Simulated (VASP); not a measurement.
Data:

```
Sn
1.0
   -2.90386     2.96312     1.61388
    2.90386    -2.96312     1.61388
    2.90386     2.96312    -1.61388
Sn
2
Direct
  0.25000   0.75000   0.50000
  0.00000   0.00000   0.00000
```

The numbers are results of PBE GGA, VASP's PBE PAW potentials (set 64) (plane waves; VASP), not measurements. Settings: 480 eV cut-off, 12×12×12 Γ-centred mesh, first-order Methfessel-Paxton smearing of 0.10 eV, potentials Sn_d.

Unless said otherwise, spin-orbit coupling is left out, though it shifts the bands of the heavy elements here.

Task: What does the run give for the energy per atom (σ→0), pressure, largest force, band gap (on the k-mesh) with the smallest direct gap where there is one?

Result: 
The band gap (on the k-mesh) is none (metal, semimetal or under 0.01 eV), the energy per atom (σ→0) is -3.802 eV/atom and the pressure is 11.0 kbar. The largest force is 0.066 eV/Å.

Only differences to runs with the same potentials and settings are physical.

The compound is Sn in the beta structure. This cell was strained or had an atom moved on purpose.
